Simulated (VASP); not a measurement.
Here is the system:

```
Ag2O
1.0
    4.65804     0.00000     0.00000
    0.00000     4.65804     0.00000
    0.00000     0.00000     4.65804
Ag O
4 2
Direct
  0.75000   0.25000   0.75000
  0.25000   0.75000   0.75000
  0.75000   0.75000   0.25000
  0.25000   0.25000   0.25000
  0.00000   0.00000   0.00000
  0.50000   0.50000   0.50000
```

These are PBEsol GGA, VASP's PBE PAW potentials (set 64) (plane waves; VASP) values and carry that method's errors. Settings: 520 eV cut-off, 7×7×7 Γ-centred mesh, first-order Methfessel-Paxton smearing of 0.10 eV, potentials Ag O.

Q: Give the stress tensor in GPa (positive for a compressed cell).

A: 
```
2.75  0.00  0.00
0.00  2.75  0.00
0.00  0.00  2.75
```
The pressure is its mean diagonal, 2.75 GPa.

The compound is Ag2O in the cuprite structure. This cell is one point of a volume scan, at 0.97 of the reference volume.
